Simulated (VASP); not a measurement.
# BIr (Fd-3m) in VASP: a series of runs, part 2 of 2

VASP 6.6.1. Earlier steps stand in the parts before.

## (3) Single point, PBE

This run uses another cell than the first one, of 11.21 Å³/atom.

The input, INCAR:

```
PREC = Accurate
ENCUT = 500
EDIFF = 1E-6
ISMEAR = 0
SIGMA = 0.1
LREAL = F
LASPH = T
NELM = 120
ALGO = Normal
ISIF = 2
LWAVE = F
LCHARG = F
GGA = PE
NBANDS = 20
GGA_COMPAT = F
```

The input, KPOINTS:

```
regular mesh
0
Gamma
  6 6 6
```

The input, POSCAR:

```
BIr
1.0
    0.0000000000      2.8201194700      2.8201194700
    2.8201194700      0.0000000000      2.8201194700
    2.8201194700      2.8201194700      0.0000000000
B Ir
2 2
Direct
    0.0000000000      0.0000000000      0.0000000000
    0.2500000000      0.2500000000      0.2500000000
    0.5000000000      0.5000000000      0.5000000000
    0.7500000000      0.7500000000      0.7500000000
```

Potentials or basis: VASP PAW PBE potentials, release 64 (B, Ir).

Launch:

```
$ cat potpaw_PBE.64/B/POTCAR potpaw_PBE.64/Ir/POTCAR > POTCAR
$ mpirun -np 1 vasp_std > vasp.out
```

OUTCAR:

```text
PREC = Accurate
   ENCUT = 500
   EDIFF = 1E-6
   ISMEAR = 0
   LREAL = F
   LASPH = T
   NELM = 120
   ISIF = 2
   GGA = PE

 ion  position               nearest neighbor table
   1  0.000  0.000  0.000-   4 2.44   4 2.44   4 2.44   4 2.44
   2  0.250  0.250  0.250-   3 2.44   3 2.44   3 2.44   3 2.44
   3  0.500  0.500  0.500-   2 2.44   2 2.44   2 2.44   2 2.44   4 2.44   4 2.44   4 2.44   4 2.44

   4  0.750  0.750  0.750-   3 2.44   3 2.44   3 2.44   1 2.44   3 2.44   1 2.44   1 2.44   1 2.44

  LATTYP: Found a face centered cubic cell.
 ALAT       =     5.6402389400

  Lattice vectors:

 A1 = (   0.0000000000,   2.8201194700,   2.8201194700)
 A2 = (   2.8201194700,   0.0000000000,   2.8201194700)
 A3 = (   2.8201194700,   2.8201194700,   0.0000000000)

Analysis of symmetry for initial positions (statically):
=====================================================================
 Subroutine PRICEL returns:
 Original cell was already a primitive cell.

 Routine SETGRP: Setting up the symmetry group for a
 face centered cubic supercell.

 Subroutine GETGRP returns: Found 48 space group operations
 (whereof 24 operations were pure point group operations)
 out of a pool of 48 trial point group operations.

The static configuration has the point symmetry T_d .
 The point group associated with its full space group is O_h .

Analysis of symmetry for dynamics (positions and initial velocities):
=====================================================================
 Subroutine PRICEL returns:
 Original cell was already a primitive cell.

 Routine SETGRP: Setting up the symmetry group for a
 face centered cubic supercell.

 Subroutine GETGRP returns: Found 48 space group operations
 (whereof 24 operations were pure point group operations)
[... 112 lines left out ...]
   EFERMI =   0.00;   METHOD = LEGACY
   ISMEAR =     0;   SIGMA  =   0.10  broadening in eV -4-tet -1-fermi 0-gaus
   EFERMI_NEDOS =   21; number of points for ismear=-14 and -15
   IALGO  =     38    algorithm
   IMIX   =      4    mixing-type and parameters
     AMIX     =   0.40;   BMIX     =  1.00
     AMIX_MAG =   1.60;   BMIX_MAG =  1.00
  volume/ion in A,a.u.               =      11.21        75.68
  Fermi-wavevector in a.u.,A,eV,Ry     =   1.329029  2.511500 24.032211  1.766318
  Thomas-Fermi vector in A             =   2.458222
   LORBIT       =      0    0 simple, 1 ext, 2 COOP (PROOUT), +10 PAW based schemes
   GGA     = PE    functional components
   LHFCALC =     F    Hartree Fock is set to
   AEXX    =    0.0000 exact exchange contribution
   IVDW    =     0    specifies the selected vdW correction
   LEPSILON=     F    determine dielectric tensor
   LRPA    =     F    only Hartree local field effects (RPA)
 non-spin polarized calculation
 Gauss-broadening in eV      SIGMA  =   0.10
  energy-cutoff  :      500.00
  volume of cell :       44.86
 maximum number of plane-waves:      1158
 NGX is ok and might be reduce to    30
   NGX = 15   NGY = 15   NGZ = 15

 number of electron      24.0000000 magnetization

 Free energy of the ion-electron system (eV)
  ---------------------------------------------------
  ext. energy  EPLUGINS =         0.00000000
  ---------------------------------------------------
  free energy    TOTEN  =       -25.94205306 eV

  energy without entropy =      -25.91316418  energy(sigma->0) =      -25.92760862

 E-fermi :   9.0154     XC(G=0): -13.0726

 val. band max:        9.0068424704   @ k =   0.5000   0.3333   0.0000
 cond. band min:       9.0332205897   @ k =  -0.3333   0.1667   0.0000
 fundamental gap:      0.0263781193
 Fermi energy:         9.0154077663

 k-point     1 :       0.0000    0.0000    0.0000
  band No.  band energies     occupation
      1      -3.9858      2.00000
      2       3.0039      2.00000
      3       3.0039      2.00000
      4       3.0039      2.00000
      5       3.3128      2.00000
      6       3.3128      2.00000
[... 357 lines left out ...]
     19      15.9154      0.00000
     20      15.9154      0.00000

------------------------ aborting loop because EDIFF is reached ----------------------------------------

  FORCE on cell =-STRESS in cart. coord.  units (eV):
  Direction    XX          YY          ZZ          XY          YZ          ZX
  --------------------------------------------------------------------------------------
  -------------------------------------------------------------------------------------
  Total        4.2346756      4.2346756      4.2346756      0.0000000     -0.0000000      0.0000000
  in kB      151.2509837    151.2509837    151.2509837      0.0000000     -0.0000000      0.0000000
  external PRESSURE =     151.2509837 kB  Pullay stress =       0.0000000 kB

 VOLUME and BASIS-vectors are now :
 -----------------------------------------------------------------------------
  energy-cutoff  :      500.00
  volume of cell :       44.86
      direct lattice vectors                 reciprocal lattice vectors
     0.000000000  2.820119470  2.820119470    -0.177297453  0.177297453  0.177297453
     2.820119470  0.000000000  2.820119470     0.177297453 -0.177297453  0.177297453
     2.820119470  2.820119470  0.000000000     0.177297453  0.177297453 -0.177297453

 POSITION                                       TOTAL-FORCE (eV/Angst)
 -----------------------------------------------------------------------------------
      0.00000      0.00000      0.00000        -0.000000     -0.000000     -0.000000
      1.41006      1.41006      1.41006         0.000000      0.000000      0.000000
      2.82012      2.82012      2.82012         0.000000      0.000000      0.000000
      4.23018      4.23018      4.23018        -0.000000     -0.000000     -0.000000
 -----------------------------------------------------------------------------------
    total drift:                                0.000000     -0.000000     -0.000000

  FREE ENERGIE OF THE ION-ELECTRON SYSTEM (eV)
  ---------------------------------------------------
  free  energy   TOTEN  =       -25.9420530585 eV

  energy  without entropy=      -25.9131641804  energy(sigma->0) =      -25.92760862
```

It took 32 s on 1 thread of Intel Xeon 8481C, shared host; peak memory 0.17 GiB.

Results:

| Quantity | Value |
| --- | --- |
| Free energy | -25.9421 eV |
| Pressure | 15.1 GPa |
| Band gap on the k mesh | zero (bands 12 and 13 overlap by 1.20 eV) |

Caveat: the cell stands under pressure; spin-orbit coupling is left out, which moves the levels of the heavy elements.

## (4) Single point, PBE

The input, INCAR:

```
ALGO = Normal
EDIFF = 1E-6
ENCUT = 500
GGA = PE
GGA_COMPAT = F
ISIF = 2
ISMEAR = 0
LASPH = T
LCHARG = T
LELF = T
LREAL = F
LVHAR = T
LWAVE = F
NBANDS = 20
NELM = 120
PREC = Accurate
SIGMA = 0.1
```

The input, KPOINTS:

```
k-points
0
Gamma
  14 14 14
```

The input, POSCAR:

```
BIr
1.0
    0.0000000000      2.8686413027      2.8686413027
    2.8686413027      0.0000000000      2.8686413027
    2.8686413027      2.8686413027      0.0000000000
B Ir
2 2
Direct
    0.5000000000      0.5000000000      0.5000000000
    0.7500000000      0.7500000000      0.7500000000
    0.0000000000      0.0000000000      0.0000000000
    0.2500000000      0.2500000000      0.2500000000
```

Launch:

```
$ cat potpaw_PBE.64/B/POTCAR potpaw_PBE.64/Ir/POTCAR > POTCAR
$ mpirun -np 1 vasp_std > vasp.out
```

Wall time 74 s (1 thread of Intel Xeon (Emerald Rapids), shared host); peak memory 0.23 GiB.

Results (log left out):

| Item | Value |
| --- | --- |
| Free energy | -26.0825 eV |
| Pressure | 0.3 GPa |
| Band gap on the k mesh | zero (bands 12 and 13 overlap by 1.11 eV) |

Levels at points of the mesh, in eV from the Fermi level:
```tsv
k point	band 10	band 11	band 12	band 13	band 14	band 15
(0.00, 0.00, 0.00)	-0.85	0.37	0.37	1.23	1.23	1.23
(0.50, 0.00, 0.00)	-1.71	-0.81	-0.81	0.82	2.92	2.92
(0.50, 0.50, 0.00)	-2.73	-0.76	-0.76	-0.63	-0.63	2.70
```

Caveat: spin-orbit coupling is left out, which moves the levels of the heavy elements.

## (5) The runs side by side

```csv
spin,cell,k mesh,gap on the mesh (eV),pressure (GPa)
collinear,"a = 4.057 Å, angles 60.0°, 4 atoms",6 × 6 × 6,none,0.3
off,"a = 3.988 Å, angles 60.0°, 4 atoms",6 × 6 × 6,none,15.1
off,"a = 4.057 Å, angles 60.0°, 4 atoms",14 × 14 × 14,none,0.3
```

Alike in all rows: task single point; level PBE; potentials or basis VASP PAW PBE potentials, release 64 (B, Ir); cutoff (eV) 500; smearing gaussian 0.1 eV.

Caveats: spin-orbit coupling is left out, which moves the levels of the heavy elements; the cell stands under pressure (at least some runs).

Total energies depend on the potentials used, so only differences within one code and one set of settings carry meaning.

The gap in the log of VASP goes by the Fermi energy; the results here count the filled bands.